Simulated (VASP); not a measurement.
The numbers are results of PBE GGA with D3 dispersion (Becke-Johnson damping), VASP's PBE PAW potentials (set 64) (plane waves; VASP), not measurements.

A VASP calculation is set up with these files.

### POSCAR
```
WS2 on Ag
1
    8.3341170000     0.0000000000     0.0000000000
   -4.1670580000     7.2175570000     0.0000000000
    0.0000000000     0.0000000000    28.1380080000
Ag W S
36 7 14
Direct
  0.0000000000   0.0000000000   0.2650340352
  0.2220267766   0.1109787532   0.3514813427
  0.1113163317   0.2224913909   0.4364535207
  0.0000000000   0.0000000000   0.5213400517
  0.0001890228   0.3335981696   0.2651073751
  0.2226080236   0.4446217946   0.3518713886
  0.1117901614   0.5562378809   0.4374587957
  0.9991831812   0.3351559604   0.5222301660
  0.9999583393   0.6663273725   0.2651505771
  0.2220137710   0.7773919764   0.3518713886
  0.1111750592   0.8886836683   0.4364535207
  0.0001999505   0.6692609067   0.5223474684
  0.3334091469   0.9998109772   0.2651073751
  0.5550384432   0.1106934956   0.3518291470
  0.4437735950   0.2216344517   0.4362286186
  0.3359727793   0.0008168188   0.5222301660
  0.3336726275   0.3336309668   0.2651505771
  0.5556560525   0.4449615568   0.3518291470
  0.4437621191   0.5555532805   0.4374587957
  0.3307390933   0.3309390438   0.5223474684
  0.3333330000   0.6666670000   0.2644777249
  0.5553782054   0.7779862290   0.3518713886
  0.4444467195   0.8882098386   0.4374587957
  0.3333330000   0.6666670000   0.5236760461
  0.6663690332   0.0000416607   0.2651505771
  0.8890212468   0.1110480234   0.3514813427
  0.7783655483   0.2221391433   0.4362286186
  0.6690609562   0.9998000495   0.5223474684
  0.6666670000   0.3333330000   0.2654441249
  0.8893065044   0.4443439475   0.3518291470
  0.7778608567   0.5562264050   0.4362286186
  0.6666670000   0.3333330000   0.5205932143
  0.6664018304   0.6665908531   0.2651073751
  0.8889519766   0.7779732234   0.3514813427
  0.7775086091   0.8888249408   0.4364535207
  0.6648440396   0.6640272207   0.5222301660
  0.2376828939   0.0472239364   0.6749420327
  0.3812105181   0.4764392272   0.6750168967
  0.5235607728   0.9047712908   0.6750168967
  0.6666670000   0.3333330000   0.6745075005
  0.8095410424   0.7623171061   0.6749420327
  0.9527760636   0.1904589576   0.6749420327
  0.0952287092   0.6187894819   0.6750168967
  0.1906790858   0.2381449898   0.7310186119
  0.1914653214   0.2382451372   0.6186988127
  0.3333330000   0.6666670000   0.7310772221
  0.3333330000   0.6666670000   0.6189556665
  0.4764227525   0.0959685032   0.7308270943
  0.4746819818   0.0938822904   0.6186212898
  0.6195457507   0.5235772475   0.7308270943
  0.6192003086   0.5253180182   0.6186212898
  0.7618550102   0.9525340960   0.7310186119
  0.7617548628   0.9532201843   0.6186988127
  0.9040314968   0.3804542493   0.7308270943
  0.9061177096   0.3807996914   0.6186212898
  0.0474659040   0.8093209142   0.7310186119
  0.0467798157   0.8085346786   0.6186988127
```

INCAR:
```
SYSTEM = WS2 on Ag
PREC = Normal
ENCUT = 350
EDIFF = 1E-6
NELM = 100
ALGO = Normal
LREAL = Auto
LASPH = .TRUE.
ISMEAR = 1
SIGMA = 0.1
GGA = PE
IVDW = 12
LMAXMIX = 6
LWAVE = .FALSE.
LCHARG = .FALSE.
NELMIN = 4
LDIPOL = .TRUE.
IDIPOL = 3
DIPOL = 0.5 0.5 0.5
SYMPREC = 1E-4
LVHAR = .TRUE.
LORBIT = 11
```

KPOINTS:
```
Automatic mesh
0
Gamma
4 4 1
0 0 0
```

POTCAR, in this order: Ag W S (PBE.64 set). Program: vasp_std. Read from the step before: WAVECAR.

What VASP printed:

### OSZICAR
```
       N       E                     dE             d eps       ncg     rms          rms(c)
DAV:   1    -0.255494494279E+03   -0.25549E+03   -0.17389E-04  3471   0.103E-01    0.400E-02
DAV:   2    -0.255496281860E+03   -0.17876E-02   -0.36481E-03  3606   0.481E-01    0.173E-01
DAV:   3    -0.255494393715E+03    0.18881E-02   -0.26105E-03  3726   0.405E-01    0.205E-02
DAV:   4    -0.255494379117E+03    0.14598E-04   -0.31932E-05  2647   0.341E-02    0.635E-03
DAV:   5    -0.255494380069E+03   -0.95190E-06   -0.10700E-05  2688   0.594E-03    0.386E-03
DAV:   6    -0.255494380242E+03   -0.17309E-06   -0.58016E-07  1632   0.494E-03
   1 F= -.28291885E+03 E0= -.28292042E+03  d E =0.469756E-02
```

OUTCAR:
```
------------------------ aborting loop because EDIFF is reached ----------------------------------------
 Edisp (eV)  -27.42447
  FORCE on cell =-STRESS in cart. coord.  units (eV):
  Direction    XX          YY          ZZ          XY          YZ          ZX
  --------------------------------------------------------------------------------------
  Total      27.46801    27.46800    -4.65793     0.00000     0.00000     0.00000
  in kB      26.00127    26.00127    -4.40921     0.00000     0.00000     0.00000
  external pressure =       15.86 kB  Pullay stress =        0.00 kB
  volume of cell :     1692.56
      direct lattice vectors                 reciprocal lattice vectors
     8.334117000  0.000000000  0.000000000     0.119988716  0.069275510  0.000000000
    -4.167058000  7.217557000  0.000000000     0.000000000  0.138551036  0.000000000
     0.000000000  0.000000000 28.138008000     0.000000000  0.000000000  0.035539118
 POSITION                                       TOTAL-FORCE (eV/Angst)
 -----------------------------------------------------------------------------------
      0.00000      0.00000      7.45753        -0.000000     -0.000000     -0.030875
      1.38794      0.80100      9.88998         0.002122      0.003227     -0.011459
      0.00059      1.60584     12.28093        -0.017088     -0.005720      0.012432
      0.00000      0.00000     14.66947        -0.000000     -0.000000     -0.013301
     -1.38855      2.40776      7.45959         0.008682     -0.012277      0.002571
      0.00248      3.20908      9.90096         0.005015     -0.009403     -0.012019
     -1.38620      4.01468     12.30922        -0.010772     -0.007746     -0.009326
      6.93070      2.41901     14.69452        -0.008516      0.008576     -0.003255
      5.55714      4.80926      7.46081        -0.008215      0.016156     -0.000160
     -1.38915      5.61087      9.90096        -0.010651      0.000358     -0.012019
     -2.77665      6.41413     12.28093         0.003590      0.017658      0.012432
     -2.78718      4.83043     14.69782         0.007980      0.000149     -0.005896
     -1.38760      7.21619      7.45959        -0.014973     -0.001380      0.002571
      4.16449      0.79894      9.89977         0.004501     -0.002957      0.006790
      2.77490      1.59966     12.27460        -0.005754      0.000979      0.018842
      2.79663      0.00590     14.69452         0.011685      0.003087     -0.003255
      1.39061      2.40800      7.46081        -0.009884     -0.015192     -0.000160
      2.77672      3.21154      9.89977        -0.004811     -0.002420      0.006790
      1.38334      4.00974     12.30922         0.012094     -0.005455     -0.009326
      1.37738      2.38857     14.69782        -0.004119      0.006837     -0.005896
     -0.00000      4.81171      7.44188        -0.000000     -0.000000      0.058853
      1.38667      5.61516      9.90096         0.005636      0.009044     -0.012019
      0.00285      6.41071     12.30922        -0.001323      0.013202     -0.009326
     -0.00000      4.81171     14.73520         0.000000     -0.000000      0.008219
      5.55342      0.00030      7.46081         0.018099     -0.000964     -0.000160
      6.94646      0.80150      9.88998        -0.003856      0.000224     -0.011459
      5.56132      1.60330     12.27460         0.002029     -0.005473      0.018842
      1.40981      7.21611     14.69782        -0.003861     -0.006986     -0.005896
      4.16706      2.40585      7.46907        -0.000000     -0.000000     -0.026559
      5.55998      3.20708      9.89977         0.000310      0.005376      0.006790
      4.16496      4.01460     12.27460         0.003725      0.004494      0.018842
      4.16706      2.40585     14.64846        -0.000000     -0.000000     -0.019200
      2.77615      4.81116      7.45959         0.006291      0.013657      0.002571
      4.16677      5.61507      9.88998         0.001734     -0.003451     -0.011459
      2.77606      6.41514     12.28093         0.013498     -0.011938      0.012432
      2.77385      4.79265     14.69452        -0.003169     -0.011663     -0.003255
      1.78409      0.34084     18.99152         0.001709      0.012531     -0.016201
      1.19170      3.43873     18.99363         0.013140     -0.015624     -0.023722
      0.59318      6.53024     18.99363         0.006961      0.019191     -0.023722
      4.16706      2.40585     18.97930        -0.000000     -0.000000      0.032072
      3.57019      5.50207     18.99152         0.009998     -0.007746     -0.016201
      7.14689      1.37465     18.99152        -0.011707     -0.004785     -0.016201
     -1.78488      4.46615     18.99363        -0.020101     -0.003567     -0.023722
      0.59678      1.71883     20.56941         0.003077     -0.002015      0.019301
      0.60291      1.71955     17.40895        -0.001895      0.002391      0.003372
     -0.00000      4.81171     20.57106         0.000000     -0.000000      0.024105
     -0.00000      4.81171     17.41618        -0.000000     -0.000000     -0.006100
      3.57066      0.69266     20.56402         0.001133      0.000515      0.017223
      3.56484      0.67760     17.40677        -0.003221     -0.015128     -0.007564
      2.98159      3.77895     20.56402        -0.000121     -0.001239      0.017223
      2.97146      3.79151     17.40677        -0.011490      0.010353     -0.007564
      2.38012      6.87497     20.56941         0.000207      0.003673      0.019301
      2.37643      6.87992     17.40895        -0.001123     -0.002837      0.003372
      5.94893      2.74595     20.56402        -0.001012      0.000724      0.017223
      5.96488      2.74844     17.40677         0.014712      0.004774     -0.007564
     -2.97690      5.84132     20.56941        -0.003284     -0.001658      0.019301
     -2.97934      5.83565     17.40895         0.003018      0.000445      0.003372
 -----------------------------------------------------------------------------------
    total drift:                                0.004564     -0.002393     -0.212422
  FREE ENERGIE OF THE ION-ELECTRON SYSTEM (eV)
  ---------------------------------------------------
  free  energy   TOTEN  =      -282.9188540038 eV

  energy  without entropy=     -282.9235515611  energy(sigma->0) =     -282.92041986

 total charge

# of ion       s       p       d       tot
------------------------------------------
    1        0.448   0.261   9.171   9.879
    2        0.440   0.334   9.168   9.943
    3        0.441   0.340   9.169   9.950
    4        0.453   0.275   9.180   9.908
    5        0.448   0.260   9.171   9.880
    6        0.440   0.331   9.169   9.939
    7        0.440   0.339   9.170   9.948
    8        0.448   0.284   9.175   9.907
    9        0.448   0.261   9.171   9.880
   10        0.440   0.331   9.169   9.939
   11        0.441   0.340   9.169   9.950
   12        0.448   0.284   9.175   9.907
   13        0.448   0.260   9.171   9.880
   14        0.439   0.333   9.169   9.941
   15        0.443   0.339   9.169   9.951
   16        0.448   0.284   9.175   9.907
   17        0.448   0.261   9.171   9.880
   18        0.439   0.333   9.169   9.941
   19        0.440   0.339   9.170   9.948
   20        0.448   0.284   9.175   9.907
   21        0.447   0.258   9.172   9.877
   22        0.440   0.331   9.169   9.939
   23        0.440   0.339   9.170   9.948
   24        0.446   0.308   9.161   9.914
   25        0.448   0.261   9.171   9.880
   26        0.440   0.334   9.168   9.943
...
```
(Selected blocks of OUTCAR.)

This is a single-point run: the electronic loop converged and the atoms were not moved. Forces of up to 0.059 eV/Å remain, so the structure is not fully relaxed.

The cell is a stack of two materials on one in-plane lattice, with the silver compressed in plane to fit the WS2, so its energy and stress include that strain.
